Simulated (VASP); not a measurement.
Level of theory: AM05 GGA, VASP's PBE PAW potentials (set 64) (plane waves; VASP).

Input for VASP

INCAR:
```
SYSTEM = TiS2
PREC = Accurate
ENCUT = 520
EDIFF = 1E-7
NELM = 100
ALGO = Normal
LREAL = .FALSE.
LASPH = .TRUE.
ISMEAR = 1
SIGMA = 0.1
GGA = AM
LMAXMIX = 4
LWAVE = .FALSE.
LCHARG = .FALSE.
ISIF = 4
IBRION = 2
NSW = 30
EDIFFG = -0.01
```

File KPOINTS:
```
Automatic mesh
0
G
11 11 5
0 0 0
```

POSCAR:
```
TiS2
1
    1.7079605193    -2.9582747570     0.0000000000
    1.7079605193     2.9582747570     0.0000000000
    0.0000000000     0.0000000000     6.3331067215
Ti S
1 2
Direct
  0.0000000000   0.0000000000   0.0000000000
  0.3333330000   0.6666670000   0.2294152311
  0.6666670000   0.3333330000   0.7705847689
```

POTCAR, in this order: Ti_sv S (PBE.64 set). Program: vasp_std.

Without a dispersion term in the relaxation, distances and binding between the weakly bound layers, chains or molecules are unreliable, and so is what depends on them.

**Question.** Estimate the energy per atom (σ→0), band gap (on the k-mesh).

**Answer.** 
```json
{
 "energy per atom (σ→0)": "-6.792 eV/atom",
 "band gap (on the k-mesh)": "none (metal, semimetal or under 0.01 eV)"
}
```

File OSZICAR:
```
...
       N       E                     dE             d eps       ncg     rms          rms(c)
DAV:   1    -0.203772246460E+02   -0.66278E-05   -0.78039E-03  2176   0.446E-01    0.532E-02
DAV:   2    -0.203772527414E+02   -0.28095E-04   -0.37713E-04  2512   0.137E-01    0.311E-02
DAV:   3    -0.203772509431E+02    0.17983E-05   -0.24382E-05  3208   0.438E-02    0.165E-02
DAV:   4    -0.203772504589E+02    0.48424E-06   -0.88635E-06  2880   0.205E-02    0.146E-02
DAV:   5    -0.203772498038E+02    0.65511E-06   -0.44091E-06  2680   0.166E-02    0.253E-03
DAV:   6    -0.203772497407E+02    0.63106E-07   -0.27470E-07  1888   0.418E-03
   8 F= -.20377250E+02 E0= -.20377209E+02  d E =-.317286E-04
```

The compound is TiS2 in the 1T layered structure. This cell is one point of a volume scan, at 1.06 of the reference volume. Symmetry was kept, so distortions that lower it aren't found.
